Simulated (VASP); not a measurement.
**A slab model of 2 units of SrZrO3 (001), ZrO2 faces on Au(100)**

How does 2 units of SrZrO3 (001), ZrO2 faces on Au(100) behave as a surface?

Program: VASP 6.6.1. Level of theory: PBE; plane waves and PAW (Au, Zr_sv, O, Sr_sv). Results are calculated unless marked as measured.

## Step 1: The structure

The cell holds 21 atoms: 8 Au, 3 Zr, 8 O and 2 Sr. Cell: a = 4.100 Å, b = 4.100 Å, c = 34.417 Å, α = 90.0°, β = 90.0°, γ = 90.0°. Vacuum lies along c.

## Step 2: Relaxing the slab

All atoms relax at the fixed cell.

File INCAR:

```
SYSTEM = Sr2Zr3Au8O8
PREC = Normal
ENCUT = 400
EDIFF = 1E-05
NELM = 120
ISMEAR = -1
SIGMA = 0.1
LREAL = Auto
ALGO = Fast
GGA = PE
NBANDS = 119
LASPH = .TRUE.
LORBIT = 11
LWAVE = .FALSE.
LCHARG = .FALSE.
KPAR = 4
IBRION = 2
NSW = 40
ISIF = 2
EDIFFG = -0.03
POTIM = 0.4
MAXMIX = 40
IDIPOL = 3
LDIPOL = .TRUE.
DIPOL = 0.5 0.5 0.517
```

File POSCAR:

```
Sr2Zr3Au8O8
1.0
    4.1000000000      0.0000000000      0.0000000000
    0.0000000000      4.1000000000      0.0000000000
    0.0000000000      0.0000000000     34.4171054002
Au Zr O Sr
8 3 8 2
Direct
    0.0000000000      0.5000000000      0.2614978772
    0.5000000000      0.0000000000      0.2614978772
    0.0000000000      0.0000000000      0.3205393076
    0.5000000000      0.5000000000      0.3205393076
    0.0000000000      0.5000000000      0.3795807380
    0.5000000000      0.0000000000      0.3795807380
    0.0000000000      0.0000000000      0.4386221684
    0.5000000000      0.5000000000      0.4386221684
    0.5000000000      0.0000000000      0.5002485014
    0.5000000000      0.0000000000      0.6193753121
    0.5000000000      0.0000000000      0.7385021228
    0.0000000000      0.0000000000      0.5002485014
    0.5000000000      0.5000000000      0.5002485014
    0.5000000000      0.0000000000      0.5598119068
    0.0000000000      0.0000000000      0.6193753121
    0.5000000000      0.5000000000      0.6193753121
    0.5000000000      0.0000000000      0.6789387175
    0.0000000000      0.0000000000      0.7385021228
    0.5000000000      0.5000000000      0.7385021228
    0.0000000000      0.5000000000      0.5598119068
    0.0000000000      0.5000000000      0.6789387175
```

File KPOINTS:

```
Automatic mesh
0
Gamma
8 8 1
0 0 0
```

PAW data sets: Au, Zr_sv, O and Sr_sv (PBE family, release 64).

On the command line:

```sh
mpirun -np 4 vasp_std
```

What it wrote:

```text
[banner, memory and clock lines left out]
running    4 mpi-ranks, on    1 nodes
[...]
LDA part: xc-table for (Slater+PW92), standard interpolation
 POSCAR, INCAR and KPOINTS ok, starting setup
[...]
entering main loop
       N       E                     dE             d eps       ncg     rms          rms(c)
DAV:   1     0.152192405419E+04    0.15219E+04   -0.84385E+04  3754   0.121E+03
DAV:   2    -0.460083759619E+01   -0.15265E+04   -0.14557E+04  4113   0.345E+02
DAV:   3    -0.146337770141E+03   -0.14174E+03   -0.13912E+03  4380   0.977E+01
DAV:   4    -0.156790457719E+03   -0.10453E+02   -0.10378E+02  5964   0.219E+01
[...]
RMM:  25    -0.132731390448E+03    0.59225E-02   -0.94772E-03  5165   0.218E-01    0.187E-01
RMM:  26    -0.132731363538E+03    0.26910E-04   -0.63110E-03  5317   0.180E-01    0.183E-01
RMM:  27    -0.132729177065E+03    0.21865E-02   -0.39065E-03  5162   0.147E-01    0.930E-02
WARNING in EDDRMM: call to ZHEGV failed, returncode =   8  4     42
RMM:  28    -0.132729219399E+03   -0.42334E-04   -0.26123E-03  5304   0.110E-01    0.314E-02
RMM:  29    -0.132729405304E+03   -0.18590E-03   -0.90075E-04  5450   0.699E-02    0.344E-02
RMM:  30    -0.132729547279E+03   -0.14197E-03   -0.60793E-04  4941   0.535E-02    0.301E-02
RMM:  31    -0.132729734878E+03   -0.18760E-03   -0.53521E-04  5031   0.528E-02    0.234E-02
RMM:  32    -0.132729804934E+03   -0.70056E-04   -0.36395E-04  4381   0.420E-02    0.213E-02
RMM:  33    -0.132729875612E+03   -0.70678E-04   -0.27711E-04  4072   0.365E-02    0.194E-02
WARNING in EDDRMM: call to ZHEGV failed, returncode =   6  3     76
RMM:  34    -0.132729908624E+03   -0.33012E-04   -0.24521E-04  3889   0.330E-02    0.176E-02
RMM:  35    -0.132729905176E+03    0.34486E-05   -0.19952E-04  3612   0.304E-02    0.173E-02
RMM:  36    -0.132729920251E+03   -0.15076E-04   -0.17410E-04  3141   0.271E-02    0.177E-02
WARNING in EDDRMM: call to ZHEGV failed, returncode =   6  3     23
RMM:  37    -0.132729911656E+03    0.85956E-05   -0.15164E-04  3350   0.261E-02    0.163E-02
RMM:  38    -0.132729887207E+03    0.24449E-04   -0.16540E-04  3626   0.268E-02    0.144E-02
RMM:  39    -0.132729871226E+03    0.15980E-04   -0.15242E-04  3578   0.255E-02    0.130E-02
RMM:  40    -0.132729871175E+03    0.51317E-07   -0.11703E-04  2899   0.216E-02    0.131E-02
RMM:  41    -0.132729872101E+03   -0.92626E-06   -0.10785E-04  3138   0.211E-02    0.125E-02
RMM:  42    -0.132729874383E+03   -0.22815E-05   -0.10060E-04  2972   0.200E-02    0.130E-02
RMM:  43    -0.132729880611E+03   -0.62282E-05   -0.81055E-05  2748   0.180E-02
   1 F= -.13272988E+03 E0= -.13268850E+03  d E =-.132730E+03
[...]
WARNING in EDDRMM: call to ZHEGV failed, returncode =   8  4     34
[...]
WARNING in EDDRMM: call to ZHEGV failed, returncode =   6  3     47
[...]
WARNING in EDDRMM: call to ZHEGV failed, returncode =   8  4     27
[... from here on, the cycles between the ionic steps are left out ...]
   2 F= -.13334755E+03 E0= -.13330894E+03  d E =-.617669E+00
[...]
WARNING in EDDRMM: call to ZHEGV failed, returncode =   8  4     19
   4 F= -.13350599E+03 E0= -.13346797E+03  d E =-.115496E+00
[...]
WARNING in EDDRMM: call to ZHEGV failed, returncode =   8  4     89
   7 F= -.13359477E+03 E0= -.13355684E+03  d E =-.887266E-01
[...]
WARNING in EDDRMM: call to ZHEGV failed, returncode =   6  3     42
[...]
WARNING in EDDRMM: call to ZHEGV failed, returncode =   8  4     20
WARNING in EDDRMM: call to ZHEGV failed, returncode =   8  4     81
[...]
WARNING in EDDRMM: call to ZHEGV failed, returncode =   6  3     62
  10 F= -.13369413E+03 E0= -.13365586E+03  d E =-.372839E-01
[...]
WARNING in EDDRMM: call to ZHEGV failed, returncode =   6  3     42
[...]
WARNING in EDDRMM: call to ZHEGV failed, returncode =   6  3     51
  13 F= -.13376570E+03 E0= -.13372750E+03  d E =-.694598E-01
[...]
WARNING in EDDRMM: call to ZHEGV failed, returncode =   6  3      7
[...]
WARNING in EDDRMM: call to ZHEGV failed, returncode =   6  3     61
[...]
WARNING in EDDRMM: call to ZHEGV failed, returncode =   6  3     70
  16 F= -.13379584E+03 E0= -.13375738E+03  d E =-.219398E-01
[...]
WARNING in EDDRMM: call to ZHEGV failed, returncode =   6  3     81
[...]
WARNING in EDDRMM: call to ZHEGV failed, returncode =   8  4     19
  19 F= -.13385830E+03 E0= -.13381808E+03  d E =-.308210E-01
[...]
WARNING in EDDRMM: call to ZHEGV failed, returncode =   8  4     91
[...]
WARNING in EDDRMM: call to ZHEGV failed, returncode =   8  4     15
[...]
WARNING in EDDRMM: call to ZHEGV failed, returncode =   6  3     46
  22 F= -.13389457E+03 E0= -.13385309E+03  d E =-.132136E-01
[...]
WARNING in EDDRMM: call to ZHEGV failed, returncode =   6  3     19
[...]
WARNING in EDDRMM: call to ZHEGV failed, returncode =   6  3     33
[...]
WARNING in EDDRMM: call to ZHEGV failed, returncode =   6  3     25
WARNING in EDDRMM: call to ZHEGV failed, returncode =   6  3     26
  25 F= -.13391431E+03 E0= -.13387262E+03  d E =-.178993E-01
[...]
WARNING in EDDRMM: call to ZHEGV failed, returncode =   6  3     44
  28 F= -.13392660E+03 E0= -.13388396E+03  d E =-.120000E-01
[...]
WARNING in EDDRMM: call to ZHEGV failed, returncode =   8  4     78
  31 F= -.13393517E+03 E0= -.13389362E+03  d E =-.627858E-02
  34 F= -.13393958E+03 E0= -.13389823E+03  d E =-.441042E-02
[...]
WARNING in EDDRMM: call to ZHEGV failed, returncode =   6  3     52
  37 F= -.13394361E+03 E0= -.13390211E+03  d E =-.132255E-02
[...]
WARNING in EDDRMM: call to ZHEGV failed, returncode =   6  3     23
[...]
WARNING in EDDRMM: call to ZHEGV failed, returncode =   6  3     15
  39 F= -.13394410E+03 E0= -.13390264E+03  d E =-.319557E-03
  40 F= -.13394410E+03 E0= -.13390265E+03  d E =-.323092E-03
[...]
opt :   0.8034  next Energy=  -133.944097 (dE=-0.321E-03)
```

Elapsed: 43 min, on 4 MPI ranks of Intel Xeon 6975P-C (Granite Rapids), shared host; peak memory 2.5 GiB.

The logs omit lines about the potential files and the build; timing stands in the text.

From OUTCAR (step 2):

```text
 dipolmoment           0.000000      0.000000     -0.129245 electrons x Angstroem

 k-point     1 :       0.0000    0.0000    0.0000
  band No.  band energies     occupation
    ...
     92       0.4473      2.00000
     93       0.5428      1.99999
     94       0.5428      1.99999
     95       0.7264      1.99996
     96       1.6795      1.59567
     97       3.2255      0.00000
     98       3.5901      0.00000
     99       3.5901      0.00000
    100       4.1041      0.00000
    101       4.2578      0.00000
    ...

  Total        0.7536954      0.7536954     -4.3309604      0.0000000      0.0000000      0.0000000
  in kB        2.0872016      2.0872016    -11.9936879      0.0000000      0.0000000      0.0000000
  external PRESSURE =      -2.6064282 kB  Pullay stress =       0.0000000 kB

 POSITION                                       TOTAL-FORCE (eV/Angst)
 -----------------------------------------------------------------------------------
      0.00000      2.05000      8.52993         0.000000      0.000000     -0.002939
      2.05000      0.00000      8.53154         0.000000      0.000000     -0.003619
      0.00000      0.00000     10.62033         0.000000      0.000000     -0.009850
      2.05000      2.05000     10.62033         0.000000      0.000000     -0.009850
      0.00000      2.05000     12.71966         0.000000      0.000000      0.016069
      2.05000      0.00000     12.75365         0.000000      0.000000      0.008611
      0.00000      0.00000     14.83253         0.000000      0.000000     -0.020911
      2.05000      2.05000     14.83253         0.000000      0.000000     -0.020911
      2.05000      0.00000     17.38638         0.000000      0.000000     -0.028406
      2.05000      0.00000     21.51826         0.000000      0.000000     -0.031975
      2.05000      0.00000     25.62198         0.000000      0.000000     -0.037274
      0.00000      0.00000     17.51476         0.000000      0.000000      0.024011
      2.05000      2.05000     17.51476         0.000000      0.000000      0.024011
      2.05000      0.00000     19.41787         0.000000      0.000000      0.040595
[...]
-----------------------------------------------------------------------------------
    total drift:                                0.000000      0.000000     -0.014454

  FREE ENERGIE OF THE ION-ELECTRON SYSTEM (eV)
  ---------------------------------------------------
  free  energy   TOTEN  =      -133.9440995910 eV

  energy  without entropy=     -133.8611944015  energy(sigma->0) =     -133.90264700

 vacuum level on the upper side and lower side of the slab         5.244         6.621

[... 19 further parts left out ...]
[key lines of the parts left out:]
E-fermi :   1.8168
```

The steps of the relaxation (22 of 40):

```tsv
step	energy less that of the first step (eV)	largest force (eV/Å)
1	0.0000	2.7733
3	-0.6606	1.1907
5	-0.7762	0.9722
7	-0.8649	0.9790
8	-0.9207	0.3897
10	-0.9642	0.6438
12	-0.9902	0.6892
14	-1.0143	1.2227
16	-1.0660	0.3668
18	-1.1260	0.4006
20	-1.1496	0.2648
21	-1.1515	0.4217
23	-1.1665	0.4701
25	-1.1844	0.3327
27	-1.1967	0.2883
29	-1.1990	0.4103
31	-1.2053	0.1638
33	-1.2087	0.1125
34	-1.2097	0.2855
36	-1.2124	0.1502
38	-1.2139	0.0943
40	-1.2142	0.0406
```

The atoms that moved most (Å):

```tsv
atom	dx	dy	dz	length
Au1	0.000	0.000	-0.470	0.470
Au2	0.000	0.000	-0.468	0.468
Au3	0.000	0.000	-0.412	0.412
Au4	0.000	0.000	-0.412	0.412
Sr21	0.000	0.000	0.387	0.387
Au5	0.000	0.000	-0.344	0.344
Au6	0.000	0.000	-0.310	0.310
O13	0.000	0.000	0.298	0.298
```

Final coordinates:

```xyz
21
Lattice="4.1000 0.0000 0.0000 0.0000 4.1000 0.0000 0.0000 0.0000 34.4171" Properties=species:S:1:pos:R:3
Au    0.0000    2.0500    8.5299
Au    2.0500    0.0000    8.5315
Au    0.0000    0.0000   10.6203
Au    2.0500    2.0500   10.6203
Au    0.0000    2.0500   12.7197
Au    2.0500    0.0000   12.7537
Au    0.0000    0.0000   14.8325
Au    2.0500    2.0500   14.8325
Zr    2.0500    0.0000   17.3864
Zr    2.0500    0.0000   21.5183
Zr    2.0500    0.0000   25.6220
O     0.0000    0.0000   17.5148
O     2.0500    2.0500   17.5148
O     2.0500    0.0000   19.4179
O     0.0000    0.0000   21.5278
O     2.0500    2.0500   21.5278
O     2.0500    0.0000   23.6357
O     0.0000    0.0000   25.6317
O     2.0500    2.0500   25.6317
Sr    0.0000    2.0500   19.3830
Sr    0.0000    2.0500   23.7544
```

The run used up its steps with a largest force of 0.04 eV/Å at its last finished step, so it is continued.

(Part 1 of 5 ends here.)

[Lines on the potential files, build, host, timing and source positions are cut from VASP's logs without a mark.]

[Logs are printed without paths, hosts, clocks, repeated set-up lines and the standing remarks that a program may print on its own settings, such as how far it seeks lower states.]

[Hosts, paths, dates, database ids (printed as entryN), source tags and the programs' standing remarks are cut or masked in the printed files.]

[In band tables of VASP the shares of atoms and orbitals are scaled to a sum of 1 inside the atoms' spheres.]

[Runs that stopped without an error message from VASP are left out.]
